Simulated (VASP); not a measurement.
Computed with PBE GGA, VASP's PBE PAW potentials (set 64) (plane waves; VASP 6.6.1).

VASP input:

**POSCAR**
```
C31Si32
1
    8.7583314356     0.0000000000     0.0000000000
    0.0000000000     8.7583314356    -0.0000000000
   -0.0000000000    -0.0000000000     8.7583314356
Si C
32 31
Direct
  0.5000000000   0.0000000000   0.0000000000
  0.7500000000   0.2500000000   0.0000000000
  0.7500000000   0.0000000000   0.2500000000
  0.0000000000   0.0000000000   0.0000000000
  0.2500000000   0.2500000000   0.0000000000
  0.5000000000   0.5000000000   0.0000000000
  0.7500000000   0.7500000000   0.0000000000
  0.2500000000   0.0000000000   0.2500000000
  0.5023210000   0.2556390000   0.2515680000
  0.7444760000   0.4958670000   0.2516670000
  0.5000000000   0.0000000000   0.5000000000
  0.7556730000   0.2454140000   0.5034030000
  0.7500000000   0.0000000000   0.7500000000
  0.0000000000   0.5000000000   0.0000000000
  0.2500000000   0.7500000000   0.0000000000
  0.0000000000   0.2500000000   0.2500000000
  0.2500000000   0.5000000000   0.2500000000
  0.5000000000   0.7500000000   0.2500000000
  0.0000000000   0.0000000000   0.5000000000
  0.2500000000   0.2500000000   0.5000000000
  0.5040660000   0.4943880000   0.4956950000
  0.7500000000   0.7500000000   0.5000000000
  0.2500000000   0.0000000000   0.7500000000
  0.5000000000   0.2500000000   0.7500000000
  0.7500000000   0.5000000000   0.7500000000
  0.0000000000   0.7500000000   0.2500000000
  0.0000000000   0.5000000000   0.5000000000
  0.2500000000   0.7500000000   0.5000000000
  0.0000000000   0.2500000000   0.7500000000
  0.2500000000   0.5000000000   0.7500000000
  0.5000000000   0.7500000000   0.7500000000
  0.0000000000   0.7500000000   0.7500000000
  0.6205560000   0.1262700000   0.1226650000
  0.8799640000   0.3789240000   0.1284400000
  0.8802160000   0.1281620000   0.3760380000
  0.1250000000   0.1250000000   0.1250000000
  0.3781330000   0.3755590000   0.1210810000
  0.6274840000   0.6194480000   0.1251510000
  0.8750000000   0.8750000000   0.1250000000
  0.3789040000   0.1262100000   0.3744880000
  0.8693200000   0.6200950000   0.3757830000
  0.6277110000   0.1307020000   0.6195450000
  0.8701240000   0.3725020000   0.6202490000
  0.8750000000   0.1250000000   0.8750000000
  0.1250000000   0.6250000000   0.1250000000
  0.3750000000   0.8750000000   0.1250000000
  0.1250000000   0.3750000000   0.3750000000
  0.3745340000   0.6255020000   0.3758780000
  0.6250000000   0.8750000000   0.3750000000
  0.1250000000   0.1250000000   0.6250000000
  0.3695250000   0.3705440000   0.6220800000
  0.6226020000   0.6254570000   0.6205750000
  0.8750000000   0.8750000000   0.6250000000
  0.3750000000   0.1250000000   0.8750000000
  0.6250000000   0.3750000000   0.8750000000
  0.8750000000   0.6250000000   0.8750000000
  0.1250000000   0.8750000000   0.3750000000
  0.1250000000   0.6250000000   0.6250000000
  0.3750000000   0.8750000000   0.6250000000
  0.1250000000   0.3750000000   0.8750000000
  0.3750000000   0.6250000000   0.8750000000
  0.6250000000   0.8750000000   0.8750000000
  0.1250000000   0.8750000000   0.8750000000
```

**KPOINTS**
```
kpoints
0
gamma
 1 1 1
```

**INCAR**
```
SYSTEM = C31Si32
PREC = Normal; ENCUT = 400; LREAL = Auto
LASPH = T; ISYM = 0
EDIFF = 1E-5; NELM = 100; NELMIN = 4
ALGO = Fast
ISMEAR = 0; SIGMA = 0.05
GGA = PE
ISPIN = 2; MAGMOM = 63*0.0317; NUPDOWN = 2
IBRION = 2; NSW = 60; ISIF = 2
EDIFFG = -0.03
LWAVE = T; LCHARG = F; LORBIT = 10
```

POTCAR, in this order: Si C (PBE.64 set). Program: vasp_gam.

What VASP printed:

### OSZICAR
```
...
RMM:   7    -0.465505102038E+03   -0.44867E-04   -0.10917E-03   655   0.734E-02    0.303E-02
RMM:   8    -0.465505118784E+03   -0.16746E-04   -0.19687E-04   656   0.350E-02    0.169E-02
RMM:   9    -0.465505120298E+03   -0.15143E-05   -0.56509E-05   537   0.176E-02
   2 F= -.46550512E+03 E0= -.46550512E+03  d E =-.662865E+00  mag=     2.0000
       N       E                     dE             d eps       ncg     rms          rms(c)
DAV:   1    -0.465636840511E+03   -0.13172E+00   -0.12287E+01   696   0.923E+00    0.995E-01
RMM:   2    -0.465640189144E+03   -0.33486E-02   -0.25118E-01   636   0.122E+00    0.440E-01
RMM:   3    -0.465638022763E+03    0.21664E-02   -0.49453E-02   640   0.494E-01    0.220E-01
RMM:   4    -0.465638009519E+03    0.13245E-04   -0.85691E-03   650   0.208E-01    0.981E-02
RMM:   5    -0.465638094293E+03   -0.84775E-04   -0.16796E-03   663   0.948E-02    0.419E-02
RMM:   6    -0.465638121906E+03   -0.27613E-04   -0.33966E-04   663   0.422E-02    0.246E-02
RMM:   7    -0.465638124652E+03   -0.27467E-05   -0.88254E-05   625   0.208E-02
   3 F= -.46563812E+03 E0= -.46563812E+03  d E =-.795870E+00  mag=     2.0000
       N       E                     dE             d eps       ncg     rms          rms(c)
DAV:   1    -0.465801798185E+03   -0.16368E+00   -0.93711E+00   664   0.794E+00    0.886E-01
RMM:   2    -0.465814450619E+03   -0.12652E-01   -0.25345E-01   636   0.125E+00    0.427E-01
RMM:   3    -0.465813943910E+03    0.50671E-03   -0.45387E-02   640   0.506E-01    0.211E-01
RMM:   4    -0.465814427639E+03   -0.48373E-03   -0.89290E-03   646   0.213E-01    0.984E-02
RMM:   5    -0.465814558737E+03   -0.13110E-03   -0.16521E-03   673   0.953E-02    0.471E-02
RMM:   6    -0.465814594689E+03   -0.35952E-04   -0.35118E-04   661   0.428E-02    0.216E-02
RMM:   7    -0.465814598759E+03   -0.40697E-05   -0.64261E-05   564   0.194E-02
   4 F= -.46581460E+03 E0= -.46581459E+03  d E =-.176474E+00  mag=     2.0000
       N       E                     dE             d eps       ncg     rms          rms(c)
DAV:   1    -0.465823564585E+03   -0.89699E-02   -0.86493E-01   728   0.241E+00    0.269E-01
RMM:   2    -0.465824810161E+03   -0.12456E-02   -0.23706E-02   636   0.380E-01    0.130E-01
RMM:   3    -0.465824793632E+03    0.16529E-04   -0.42901E-03   641   0.154E-01    0.690E-02
RMM:   4    -0.465824837912E+03   -0.44280E-04   -0.85119E-04   651   0.653E-02    0.324E-02
RMM:   5    -0.465824852651E+03   -0.14739E-04   -0.16120E-04   670   0.292E-02    0.150E-02
RMM:   6    -0.465824856130E+03   -0.34789E-05   -0.30020E-05   437   0.132E-02
   5 F= -.46582486E+03 E0= -.46582481E+03  d E =-.186731E+00  mag=     2.0000
       N       E                     dE             d eps       ncg     rms          rms(c)
DAV:   1    -0.465874496740E+03   -0.49644E-01   -0.75990E+00   650   0.716E+00    0.801E-01
RMM:   2    -0.465880582530E+03   -0.60858E-02   -0.18570E-01   636   0.106E+00    0.362E-01
RMM:   3    -0.465880072862E+03    0.50967E-03   -0.33945E-02   638   0.430E-01    0.187E-01
RMM:   4    -0.465880413434E+03   -0.34057E-03   -0.63845E-03   657   0.177E-01    0.912E-02
RMM:   5    -0.465880462491E+03   -0.49057E-04   -0.95265E-04   642   0.781E-02    0.353E-02
RMM:   6    -0.465880494615E+03   -0.32124E-04   -0.28465E-04   680   0.369E-02    0.181E-02
RMM:   7    -0.465880495603E+03   -0.98791E-06   -0.45356E-05   502   0.162E-02
   6 F= -.46588050E+03 E0= -.46588049E+03  d E =-.556395E-01  mag=     2.0000
       N       E                     dE             d eps       ncg     rms          rms(c)
DAV:   1    -0.465881190087E+03   -0.69547E-03   -0.83651E-02   736   0.750E-01    0.844E-02
RMM:   2    -0.465881247524E+03   -0.57437E-04   -0.20073E-03   636   0.110E-01    0.376E-02
RMM:   3    -0.465881240660E+03    0.68644E-05   -0.36533E-04   638   0.443E-02    0.205E-02
RMM:   4    -0.465881243141E+03   -0.24815E-05   -0.67452E-05   609   0.180E-02
   7 F= -.46588124E+03 E0= -.46588123E+03  d E =-.563870E-01  mag=     2.0000
       N       E                     dE             d eps       ncg     rms          rms(c)
DAV:   1    -0.465892784228E+03   -0.11544E-01   -0.20629E+00   658   0.381E+00    0.403E-01
RMM:   2    -0.465893666498E+03   -0.88227E-03   -0.37839E-02   636   0.482E-01    0.171E-01
RMM:   3    -0.465893347755E+03    0.31874E-03   -0.73855E-03   638   0.196E-01    0.807E-02
RMM:   4    -0.465893405376E+03   -0.57620E-04   -0.13951E-03   646   0.826E-02    0.390E-02
RMM:   5    -0.465893421745E+03   -0.16369E-04   -0.25013E-04   664   0.364E-02    0.177E-02
RMM:   6    -0.465893426357E+03   -0.46123E-05   -0.47735E-05   508   0.162E-02
   8 F= -.46589343E+03 E0= -.46589342E+03  d E =-.121832E-01  mag=     2.0000
       N       E                     dE             d eps       ncg     rms          rms(c)
DAV:   1    -0.465893452482E+03   -0.30737E-04   -0.40921E-03   744   0.170E-01    0.185E-02
RMM:   2    -0.465893452878E+03   -0.39662E-06   -0.69538E-05   597   0.208E-02    0.782E-03
RMM:   3    -0.465893451693E+03    0.11857E-05   -0.13532E-05   382   0.835E-03    0.352E-03
RMM:   4    -0.465893451665E+03    0.27932E-07   -0.20049E-06   374   0.325E-03
   9 F= -.46589345E+03 E0= -.46589344E+03  d E =-.122085E-01  mag=     2.0000
       N       E                     dE             d eps       ncg     rms          rms(c)
DAV:   1    -0.465895949975E+03   -0.24983E-02   -0.39586E-01   666   0.168E+00    0.175E-01
RMM:   2    -0.465896230878E+03   -0.28090E-03   -0.82002E-03   636   0.226E-01    0.780E-02
RMM:   3    -0.465896171876E+03    0.59002E-04   -0.14186E-03   638   0.886E-02    0.390E-02
RMM:   4    -0.465896173449E+03   -0.15738E-05   -0.31326E-04   645   0.381E-02    0.160E-02
RMM:   5    -0.465896177892E+03   -0.44426E-05   -0.56688E-05   519   0.166E-02
  10 F= -.46589618E+03 E0= -.46589616E+03  d E =-.272623E-02  mag=     2.0000
       N       E                     dE             d eps       ncg     rms          rms(c)
DAV:   1    -0.465896178674E+03   -0.52249E-05   -0.11070E-05   520   0.919E-03    0.406E-03
RMM:   2    -0.465896178929E+03   -0.25506E-06   -0.27269E-06   363   0.421E-03    0.268E-03
RMM:   3    -0.465896178956E+03   -0.26721E-07   -0.31634E-07   178   0.186E-03    0.166E-03
RMM:   4    -0.465896178942E+03    0.14068E-07   -0.29215E-08   102   0.155E-03
  11 F= -.46589618E+03 E0= -.46589616E+03  d E =-.272728E-02  mag=     2.0000
       N       E                     dE             d eps       ncg     rms          rms(c)
DAV:   1    -0.465897014976E+03   -0.83602E-03   -0.12012E-01   664   0.923E-01    0.935E-02
RMM:   2    -0.465897077785E+03   -0.62809E-04   -0.21612E-03   636   0.116E-01    0.424E-02
RMM:   3    -0.465897060850E+03    0.16935E-04   -0.42547E-04   637   0.474E-02    0.205E-02
RMM:   4    -0.465897065627E+03   -0.47765E-05   -0.98713E-05   648   0.209E-02
  12 F= -.46589707E+03 E0= -.46589705E+03  d E =-.886685E-03  mag=     2.0000
       N       E                     dE             d eps       ncg     rms          rms(c)
DAV:   1    -0.465897076428E+03   -0.15578E-04   -0.14124E-03   744   0.996E-02    0.120E-02
RMM:   2    -0.465897078058E+03   -0.16298E-05   -0.31358E-05   448   0.141E-02    0.637E-03
RMM:   3    -0.465897078220E+03   -0.16222E-06   -0.63247E-06   360   0.575E-03    0.370E-03
RMM:   4    -0.465897078328E+03   -0.10756E-06   -0.12883E-06   318   0.256E-03
  13 F= -.46589708E+03 E0= -.46589707E+03  d E =-.899386E-03  mag=     2.0000
       N       E                     dE             d eps       ncg     rms          rms(c)
DAV:   1    -0.465897464852E+03   -0.38663E-03   -0.46766E-02   650   0.576E-01    0.553E-02
RMM:   2    -0.465897491711E+03   -0.26859E-04   -0.82133E-04   636   0.718E-02    0.257E-02
RMM:   3    -0.465897487940E+03    0.37706E-05   -0.17224E-04   644   0.293E-02    0.130E-02
RMM:   4    -0.465897489869E+03   -0.19292E-05   -0.36698E-05   449   0.126E-02
  14 F= -.46589749E+03 E0= -.46589748E+03  d E =-.411541E-03  mag=     2.0000
```

### OUTCAR
```
------------------------ aborting loop because EDIFF is reached ----------------------------------------
  FORCE on cell =-STRESS in cart. coord.  units (eV):
  Direction    XX          YY          ZZ          XY          YZ          ZX
  --------------------------------------------------------------------------------------
  Total       -6.1570471     -6.1594636     -6.2010244     -0.0817973     -0.1126930      0.0860047
  in kB      -14.6831396    -14.6889025    -14.7880154     -0.1950678     -0.2687468      0.2051014
  external PRESSURE =     -14.7200192 kB  Pullay stress =       0.0000000 kB
  volume of cell :      671.84
      direct lattice vectors                 reciprocal lattice vectors
     8.758331436  0.000000000  0.000000000     0.114176999  0.000000000  0.000000000
     0.000000000  8.758331436  0.000000000     0.000000000  0.114176999  0.000000000
     0.000000000  0.000000000  8.758331436     0.000000000  0.000000000  0.114176999
  FREE ENERGIE OF THE ION-ELECTRON SYSTEM (eV)
  ---------------------------------------------------
  free  energy   TOTEN  =      -465.8974898692 eV

  energy  without entropy=     -465.8974643837  energy(sigma->0) =     -465.89747713

 total charge

# of ion       s       p       d       tot
------------------------------------------
    1        0.696   0.953   0.000   1.649
    2        0.695   0.962   0.000   1.658
    3        0.695   0.963   0.000   1.658
    4        0.694   0.961   0.000   1.655
    5        0.697   0.954   0.000   1.650
    6        0.695   0.962   0.000   1.658
    7        0.697   0.953   0.000   1.650
    8        0.697   0.953   0.000   1.650
    9        0.730   0.908   0.000   1.638
   10        0.730   0.908   0.000   1.638
   11        0.695   0.962   0.000   1.658
   12        0.731   0.910   0.000   1.640
   13        0.697   0.953   0.000   1.650
   14        0.697   0.953   0.000   1.650
   15        0.694   0.961   0.000   1.656
   16        0.695   0.963   0.000   1.658
   17        0.695   0.962   0.000   1.658
   18        0.695   0.962   0.000   1.658
   19        0.697   0.953   0.000   1.650
   20        0.695   0.962   0.000   1.658
   21        0.730   0.908   0.000   1.639
   22        0.695   0.962   0.000   1.658
   23        0.694   0.961   0.000   1.655
   24        0.695   0.962   0.000   1.658
   25        0.695   0.963   0.000   1.658
   26        0.697   0.953   0.000   1.650
   27        0.695   0.963   0.000   1.658
   28        0.696   0.953   0.000   1.650
   29        0.697   0.953   0.000   1.650
   30        0.697   0.953   0.000   1.650
   31        0.697   0.953   0.000   1.650
   32        0.694   0.961   0.000   1.655
   33        0.842   1.691   0.000   2.533
   34        0.842   1.691   0.000   2.533
   35        0.842   1.691   0.000   2.533
   36        0.837   1.712   0.000   2.549
   37        0.842   1.691   0.000   2.533
   38        0.842   1.691   0.000   2.533
   39        0.837   1.712   0.000   2.549
   40        0.842   1.691   0.000   2.533
   41        0.842   1.691   0.000   2.533
   42        0.842   1.691   0.000   2.533
   43        0.842   1.691   0.000   2.533
   44        0.837   1.712   0.000   2.549
   45        0.837   1.712   0.000   2.549
   46        0.837   1.712   0.000   2.549
   47        0.832   1.731   0.000   2.563
   48        0.842   1.691   0.000   2.533
   49        0.832   1.731   0.000   2.563
   50        0.837   1.712   0.000   2.549
   51        0.842   1.691   0.000   2.533
   52        0.842   1.691   0.000   2.533
   53        0.837   1.712   0.000   2.549
   54        0.837   1.712   0.000   2.549
   55        0.832   1.731   0.000   2.563
   56        0.837   1.712   0.000   2.549
   57        0.843   1.699   0.000   2.542
   58        0.837   1.712   0.000   2.549
   59        0.837   1.712   0.000   2.549
   60        0.843   1.699   0.000   2.542
   61        0.837   1.712   0.000   2.549
   62        0.843   1.699   0.000   2.542
   63        0.834   1.724   0.000   2.558
--------------------------------------------------
tot         48.407  83.320   0.000 131.727

 magnetization (x)

# of ion       s       p       d       tot
------------------------------------------
    1        0.000   0.007   0.000   0.007
    2        0.000   0.008   0.000   0.008
    3        0.000   0.008   0.000   0.008
    4        0.000   0.007   0.000   0.007
    5        0.000   0.007   0.000   0.007
    6        0.000   0.008   0.000   0.008
    7        0.000   0.007   0.000   0.007
    8        0.000   0.007   0.000   0.007
    9       -0.000   0.006   0.000   0.006
   10       -0.000   0.006   0.000   0.006
   11        0.000   0.008   0.000   0.008
   12       -0.000   0.006   0.000   0.006
   13        0.000   0.007   0.000   0.007
   14        0.000   0.007   0.000   0.007
   15        0.000   0.007   0.000   0.007
   16        0.000   0.008   0.000   0.008
   17        0.000   0.008   0.000   0.008
   18        0.000   0.008   0.000   0.008
...
```
(Selected blocks of OUTCAR.)

### CONTCAR
```
C31Si32
   1.00000000000000
     8.7583314356000006    0.0000000000000000    0.0000000000000000
     0.0000000000000000    8.7583314356000006    0.0000000000000000
     0.0000000000000000    0.0000000000000000    8.7583314356000006
  Si              C
    32    31
Direct
     0.4987717633168071    0.9986078515719632    0.9984405865067942
     0.7495175675174605    0.2504248369364309    0.9976696393466042
     0.7494813911864654    0.9977301212111487    0.2503489496926046
     0.0010073648264223    0.9989564322942833    0.9989682380932713
     0.2487968267669157    0.2486027808024566    0.9983867708607657
     0.5005784688252347    0.4994574425998257    0.9973987378485644
     0.7513163815562117    0.7512169845779556    0.9983887772460257
     0.2488096070971478    0.9985694885265649    0.2484601425886795
     0.4921153494582466    0.2423021113246288    0.2418021156435234
     0.7577960340503266    0.5077196727847687    0.2417695903013669
     0.5007869466440822    0.9977805156856082    0.4991319901273928
     0.7588066539186498    0.2412371382080441    0.5082995504329328
     0.7514826481636487    0.9983094270639324    0.7512884952507333
     0.0013274868037627    0.5011650802062010    0.9983963293186563
     0.2490884214755423    0.7508549052007076    0.9988230992625199
     0.0023870419999351    0.2504314308086417    0.2503508863292800
     0.2477842558287863    0.4994814787569166    0.2501640526519885
     0.5006016508934213    0.7521287592202979    0.2502414196193417
     0.0016095486554199    0.9982652669979328    0.5011874025030082
     0.2479161101634696    0.2504164024119069    0.4991831479993291
     0.4919335449989006    0.5078202857672026    0.5075359064627767
     0.7494205299562059    0.7519344463702968    0.4991614982430927
     0.2493849768850124    0.9989954715380805    0.7506186843095592
     0.5007616203100678    0.2504808985630494    0.7519185634707477
     0.7494271241361234    0.4992397622318463    0.7518814114437103
     0.0012506103586286    0.7511615171975289    0.2484154356915700
     0.0022461424513483    0.4992404407317217    0.4991556142903279
     0.2487164647323696    0.7512673644719889    0.5009813131157885
     0.0015862129253911    0.2483810582842352    0.7513095302555762
     0.2486551306909461    0.5011395475360135    0.7510738124471023
     0.4986878032476154    0.7512278704491682    0.7510192634245995
     0.0009445510989182    0.7505521964294105    0.7506099572093474
     0.6264559428685633    0.1255063257649344    0.1253877128725028
     0.8746242814859196    0.3734224503238894    0.1253539799700328
     0.8749247564162833    0.1251342135035414    0.3734592997946374
     0.1250792684709791    0.1247816389375841    0.1246552078977002
     0.3754758952159287    0.3764584461167909    0.1251095367060951
     0.6236153408133176    0.6244243484018884    0.1251528695365879
     0.8750774370590897    0.8750304574106261    0.1246644441226869
     0.3756996564868996    0.1254849494050354    0.3761461979085930
     0.8744609171014404    0.6242076714682463    0.3761554059151138
     0.6238917018049859    0.1252152470949018    0.6244225164475637
     0.8748243855673039    0.3761678644901955    0.6244585713347939
     0.8752057506572374    0.1246740875865890    0.8750366037841742
     0.1250560646966733    0.6251171884689981    0.1245035912497416
     0.3748818189257324    0.8747694359345055    0.1245687092680144
     0.1251498352867235    0.3749002325525023    0.3747170185161536
     0.3754703143476594    0.6244772126389617    0.3732248508816469
     0.6251278254666336    0.8748964238112956    0.3747152255568787
     0.1253232040730950    0.1246398801132566    0.6249444260887859
     0.3755914024304486    0.3734221818219214    0.6242401890322726
     0.6263239928541631    0.6242622257753113    0.6241817866665280
     0.8751879821452540    0.8745085651016732    0.6248981239034430
     0.3750379966745078    0.1248445675929948    0.8745828024060317
     0.6251243882121955    0.3748876328725594    0.8747720656897160
     0.8750649627649659    0.6249130339919530    0.8745446690438022
     0.1250240457886627    0.8748120260036255    0.3746200515725885
     0.1249363514601720    0.6249074002283649    0.6247731441656017
     0.3750499074567070    0.8750912899445225    0.6247268190202875
     0.1250628076159984    0.3748499551840072    0.8748057433318621
     0.3748003131344607    0.6251101911624433    0.8747420263149902
     0.6250045653566492    0.8747871744821839    0.8747309722107393
     0.1250596564218654    0.8748796950539294    0.8746305268028419
```

At this cut-off the stress carries a Pulay error, which pulls relaxed volumes low. The supercell is sampled at Γ alone, which is coarse: total energies, pressure and levels can be off, energies of defects by several tenths of an eV.

The cell is a supercell of SiC (zinc blende) with a neutral carbon vacancy. Its total spin is held at two unpaired electrons (NUPDOWN = 2), which needn't be the ground state: the moments on the Si atoms are spread almost evenly instead of gathering next to the vacancy. The energy and the relaxed positions belong to this forced triplet.
